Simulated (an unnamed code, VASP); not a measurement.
# CF in two plane-wave programs, part 2 of 2

Wanted: the spread between two codes on one cell, functional and k mesh. The cell is taken from a series of runs on this material, whose earlier steps may have relaxed, scaled, displaced or heated it; both programs get it as it stands.

VASP 6.6.1 and the unnamed code.

So far: The structure; the unnamed code: single point, PBE0.

### 3. VASP: single point, PBE0

Level of this step: PBE0; plane waves and PAW (C, F) (VASP).

The same cell, functional and mesh now go to VASP, with its own data sets.

Lines of VASP's logs that name or quote its potential files are left out.

The run reads the wave functions of an earlier VASP run, which isn't shown here.

The input, INCAR:

```
SYSTEM = CF
PREC = Accurate
ENCUT = 520
EDIFF = 1E-06
NELM = 100
ISMEAR = 0
SIGMA = 0.01
LREAL = .FALSE.
ALGO = Normal
LHFCALC = .TRUE.
AEXX = 0.25
GGA = PE
LASPH = .TRUE.
NBANDS = 17
PRECFOCK = Fast
LORBIT = 11
LWAVE = .FALSE.
LCHARG = .FALSE.
KPAR = 8
ISIF = 2
LDIPOL = .TRUE.
IDIPOL = 3
DIPOL = 0.5 0.5 0.5
LVHAR = .TRUE.
```

The input, POSCAR:

```
CF
1.0
    2.6060243883      0.0000000000      0.0000000000
   -1.3030121942      2.2568833232      0.0000000000
    0.0000000000      0.0000000000     29.7000000000
C F
2 2
Direct
    0.3333333333      0.6666666667      0.5082879052
    0.6666666667      0.3333333333      0.4917120948
    0.3333333333      0.6666666667      0.5545080070
    0.6666666667      0.3333333333      0.4454919930
```

The input, KPOINTS:

```
Automatic mesh
0
Gamma
9 9 1
0 0 0
```

Potentials, in the order of the species: C and F (PBE family, release 64).

Command:

```sh
> mpirun -np 8 vasp_std
```

Numbers of over 12 decimals in the logs are rounded to 6 here.

What it wrote:

```text
[banner, memory and clock lines left out]
running    8 mpi-ranks, on    1 nodes
 distrk:  each k-point on    1 cores,    8 groups
 distr:  one band on    1 cores,    1 groups

 POSCAR found type information on POSCAR C F
 POSCAR found :  2 types and       4 ions
|                                                                             |
|           W    W    AA    RRRRR   N    N  II  N    N   GGGG   !!!           |
|           W    W   A  A   R    R  NN   N  II  NN   N  G    G  !!!           |
|           W    W  A    A  R    R  N N  N  II  N N  N  G       !!!           |
|           W WW W  AAAAAA  RRRRR   N  N N  II  N  N N  G  GGG   !            |
|           WW  WW  A    A  R   R   N   NN  II  N   NN  G    G                |
|           W    W  A    A  R    R  N    N  II  N    N   GGGG   !!!           |
|                                                                             |
|     For optimal performance we recommend to set                             |
|       NCORE = 2 up to number-of-cores-per-socket                            |
|     NCORE specifies how many cores store one orbital (NPAR=cpu/NCORE).      |
|     This setting can greatly improve the performance of VASP for DFT.       |
|     The default, NCORE=1 might be grossly inefficient on modern             |
|     multi-core architectures or massively parallel machines. Do your        |
|     Unfortunately you need to use the default for GW and RPA                |
|     calculations (for HF NCORE is supported but not extensively tested      |
|     yet).                                                                   |
|                                                                             |

 LDA part: xc-table for (Slater+PW92), standard interpolation
 found WAVECAR, reading the header
 POSCAR, INCAR and KPOINTS ok, starting setup
 FFT: planning ... GRIDC
 FFT: planning ... GRID_SOFT
 FFT: planning ... GRID
 reading WAVECAR
 the WAVECAR file was read successfully
 initial charge from wavefunction
 entering main loop
       N       E                     dE             d eps       ncg     rms          rms(c)
DAV:   1    -0.328977713949E+02   -0.32898E+02   -0.60309E-01   563   0.957E+00    0.673E-01
DAV:   2    -0.329028290191E+02   -0.50576E-02   -0.77726E-02   543   0.254E+00    0.579E-01
DAV:   3    -0.328992244717E+02    0.36045E-02   -0.10732E-02   545   0.124E+00    0.354E-01
DAV:   4    -0.328993582758E+02   -0.13380E-03   -0.35302E-03   575   0.525E-01    0.210E-01
DAV:   5    -0.328992377456E+02    0.12053E-03   -0.32352E-04   544   0.172E-01    0.111E-01
DAV:   6    -0.328992154984E+02    0.22247E-04   -0.10328E-04   549   0.983E-02    0.581E-02
DAV:   7    -0.328992170509E+02   -0.15525E-05   -0.65598E-06   552   0.286E-02    0.340E-02
DAV:   8    -0.328992193862E+02   -0.23353E-05   -0.22407E-06   495   0.206E-02    0.202E-02
DAV:   9    -0.328992223817E+02   -0.29955E-05   -0.17041E-06   486   0.136E-02    0.116E-02
DAV:  10    -0.328992247801E+02   -0.23983E-05   -0.30186E-07   460   0.572E-03    0.677E-03
DAV:  11    -0.328992265210E+02   -0.17410E-05   -0.13342E-07   462   0.350E-03    0.406E-03
DAV:  12    -0.328992275206E+02   -0.99960E-06   -0.76959E-08   445   0.259E-03
   1 F= -.32899228E+02 E0= -.32899228E+02  d E =-.836902E-17
```

Parts of OUTCAR (step 3):

```text
ion  position               nearest neighbor table
   1  0.333  0.667  0.508-   3 1.37   2 1.58   2 1.58   2 1.58
   2  0.667  0.333  0.492-   4 1.37   1 1.58   1 1.58   1 1.58
   3  0.333  0.667  0.555-   1 1.37
   4  0.667  0.333  0.445-   2 1.37

  LATTYP: Found a hexagonal cell.
 ALAT       =     2.6060243883
 C/A-ratio  =    11.3966700133

 Subroutine GETGRP returns: Found 12 space group operations
 (whereof 12 operations were pure point group operations)

The static configuration has the point symmetry D_3d.

 Found     12 irreducible k-points:

   k-points           NKPTS =     12   k-points in BZ     NKDIM =     81   number of bands    NBANDS=     17

   dimension x,y,z NGX =    20 NGY =   20 NGZ =  224
   dimension x,y,z NGXF=    40 NGYF=   40 NGZF=  448

   ENCUT  =  520.0 eV  38.22 Ry    6.18 a.u.   4.85  4.85 55.22*2*pi/ulx,y,z

   NELECT =      22.0000    total number of electrons

 k-points in reciprocal lattice and weights: Automatic mesh
   0.00000000  0.00000000  0.00000000       0.012
   0.11111111  0.00000000  0.00000000       0.074
   0.22222222 -0.00000000  0.00000000       0.074
   0.33333333  0.00000000  0.00000000       0.074
   0.44444444 -0.00000000  0.00000000       0.074
   0.11111111  0.11111111  0.00000000       0.074
   0.22222222  0.11111111  0.00000000       0.148
   0.33333333  0.11111111  0.00000000       0.148
   0.44444444  0.11111111  0.00000000       0.074
   0.22222222  0.22222222  0.00000000       0.074
   0.33333333  0.22222222  0.00000000       0.148
   0.33333333  0.33333333  0.00000000       0.025

  exchange ACFDT corr.  =         0.00000000  see jH, gK, PRB 81, 115126

 dipolmoment           0.000000      0.000000     -0.000000 electrons x Angstroem

 average (electrostatic) potential at core
       1 -57.9994       2 -57.9994       3 -78.0614       4 -78.0614

 E-fermi :  -7.3951

 k-point     1 :       0.0000    0.0000    0.0000
  band No.  band energies     occupation
    ...
      7     -12.2657      2.00000
      8     -11.2554      2.00000
      9     -11.2554      2.00000
     10      -7.4503      2.00000
     11      -7.4503      2.00000
     12      -1.7762      0.00000
     13       1.9251      0.00000
     14       2.0489      0.00000
     15       2.1825      0.00000
     16       2.4966      0.00000
    ...

 k-point     2 :       0.1111    0.0000    0.0000
  band No.  band energies     occupation
    ...
      7     -12.5058      2.00000
      8     -11.4535      2.00000
      9     -11.3071      2.00000
     10      -8.3448      2.00000
     11      -7.7825      2.00000
     12      -1.1463      0.00000
     13       2.2727      0.00000
     14       2.3800      0.00000
     15       2.5062      0.00000
     16       2.6592      0.00000
    ...

 k-point     3 :       0.2222   -0.0000    0.0000
  band No.  band energies     occupation
    ...
      7     -13.0800      2.00000
      8     -11.8980      2.00000
      9     -11.4524      2.00000
     10      -9.9566      2.00000
     11      -8.4067      2.00000
     12      -0.2433      0.00000
     13       2.7723      0.00000
     14       3.3691      0.00000
     15       3.5603      0.00000
     16       3.6279      0.00000
    ...

  Total       -1.1152815     -1.1152815     -1.5360802      0.0000000      0.0000000     -0.0000000
  in kB      -10.2294206    -10.2294206    -14.0890092      0.0000000      0.0000000     -0.0000000
  external PRESSURE =     -11.5159501 kB  Pullay stress =       0.0000000 kB

  energy-cutoff  :      520.00
  volume of cell :      174.68
      direct lattice vectors                 reciprocal lattice vectors
     2.606024388  0.000000000  0.000000000     0.383726263  0.221544461  0.000000000
    -1.303012194  2.256883323  0.000000000     0.000000000  0.443088923  0.000000000
     0.000000000  0.000000000 29.700000000     0.000000000  0.000000000  0.033670034

 POSITION                                       TOTAL-FORCE (eV/Angst)
 -----------------------------------------------------------------------------------
     -0.00000      1.50459     15.09615         0.000000      0.000000     -0.037355
      1.30301      0.75229     14.60385         0.000000      0.000000      0.037355
     -0.00000      1.50459     16.46889         0.000000      0.000000     -0.428908
      1.30301      0.75229     13.23111        -0.000000     -0.000000      0.428908
 -----------------------------------------------------------------------------------
    total drift:                                0.000000      0.000000      0.000000

  FREE ENERGIE OF THE ION-ELECTRON SYSTEM (eV)
  ---------------------------------------------------
  free  energy   TOTEN  =       -32.8992275206 eV

  energy  without entropy=      -32.8992275206  energy(sigma->0) =      -32.89922752

 vacuum level on the upper side and lower side of the slab         1.929         1.929

 total charge
# of ion       s       p       d       tot
------------------------------------------
    1        0.827   1.615   0.000   2.442
    2        0.827   1.615   0.000   2.442
    3        1.760   4.393   0.000   6.154
    4        1.760   4.393   0.000   6.154
--------------------------------------------------
tot          5.175  12.015   0.000  17.191

[... 3 further parts left out ...]
```

### 4. Differences

Known differences besides the potentials themselves: exact exchange at q = 0 is treated differently, which shows on coarse meshes; VASP keeps PBE cores, the unnamed code makes them for the functional; fixed occupations in the unnamed code, narrow Gaussian smearing in VASP; the unnamed code cuts the interaction across the vacuum, VASP repeats the sheet with a dipole correction (LDIPOL); the cutoff is 420 eV in the unnamed code and 520 eV in VASP; VASP takes a coarser grid for exact exchange (PRECFOCK = Fast). Total energies have different zeros and are not compared.

Both answers:

```tsv
quantity	unnamed code	VASP	difference
gap on the k mesh (eV)	5.709	5.674	+0.035
```

A gap on the mesh is an upper bound, since the band edges may lie between its points. Where the cell holds vacuum, a pressure given here is an average over it and none of the material.

### 5. What came out

```yaml
difference_in_gap_on_the_k_mesh_single_point_pbe0: 0.035 eV
```

**Reading.** The difference in gap on the k mesh is 0.035 eV (single point, PBE0), within the 0.08 eV picked in this series as the mark of a large difference. Such differences can come from data sets, numerical settings and the points named under the comparisons, not from the functional's error against experiment.

[Lines on the potential files, build, host, timing and source positions are cut from VASP's logs without a mark.]

[Logs are printed without paths, hosts, clocks, repeated set-up lines and the standing remarks that a program may print on its own settings, such as how far it seeks lower states.]

[Hosts, paths, dates, database ids (printed as entryN), source tags and the programs' standing remarks are cut or masked in the printed files.]

[VASP runs that did not converge can be left out without a line of their own.]
